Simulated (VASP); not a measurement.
OSZICAR of a VASP run on Cu₃Au (L1_2):

OSZICAR:
```
       N       E                     dE             d eps       ncg     rms          rms(c)
DAV:   1     0.344855220702E+03    0.34486E+03   -0.19625E+04  5708   0.259E+03
DAV:   2     0.123871024842E+02   -0.33247E+03   -0.32337E+03  5474   0.433E+02
DAV:   3    -0.193016885768E+02   -0.31689E+02   -0.30196E+02  6912   0.173E+02
DAV:   4    -0.202684088903E+02   -0.96672E+00   -0.96023E+00  7686   0.334E+01
DAV:   5    -0.202795735382E+02   -0.11165E-01   -0.11149E-01  7950   0.301E+00    0.175E+01
DAV:   6    -0.184543853153E+02    0.18252E+01   -0.33205E+01  6182   0.132E+02    0.809E+00
DAV:   7    -0.170437296189E+02    0.14107E+01   -0.85726E+00  6640   0.978E+01    0.513E+00
DAV:   8    -0.170526523822E+02   -0.89228E-02   -0.68158E-01  8120   0.146E+01    0.357E+00
DAV:   9    -0.170363529632E+02    0.16299E-01   -0.26280E-01  7978   0.222E+01    0.182E+00
DAV:  10    -0.170271437884E+02    0.92092E-02   -0.15539E-01  8808   0.146E+01    0.120E+00
DAV:  11    -0.170144714263E+02    0.12672E-01   -0.61379E-02  8432   0.704E+00    0.123E-01
DAV:  12    -0.170150153623E+02   -0.54394E-03   -0.67606E-03  7112   0.971E-01    0.122E-01
DAV:  13    -0.170149353455E+02    0.80017E-04   -0.30263E-04  8482   0.341E-01    0.208E-02
DAV:  14    -0.170149331751E+02    0.21705E-05   -0.53073E-05  7874   0.121E-01    0.946E-03
DAV:  15    -0.170149335982E+02   -0.42313E-06   -0.30456E-06  7998   0.258E-02    0.261E-03
DAV:  16    -0.170149334956E+02    0.10257E-06   -0.37600E-07  4458   0.155E-02    0.503E-04
DAV:  17    -0.170149334772E+02    0.18423E-07   -0.56246E-08  3008   0.481E-03
   1 F= -.17014933E+02 E0= -.17014346E+02  d E =-.176209E-02
```

Q: Which electronic solver shows in the log?

A: It is blocked Davidson (ALGO = Normal, or the opening steps of other solvers). The INCAR had ALGO = Normal.

Q: Can the final energy be trusted as converged?

A: The run converged. It stopped with EDIFF = 1E-7, NELM = 100 (PBEsol GGA, plane waves, VASP's PBE PAW potentials (set 64)).

The compound is Cu3Au in the L1_2 structure. This cell was strained or had an atom moved on purpose.
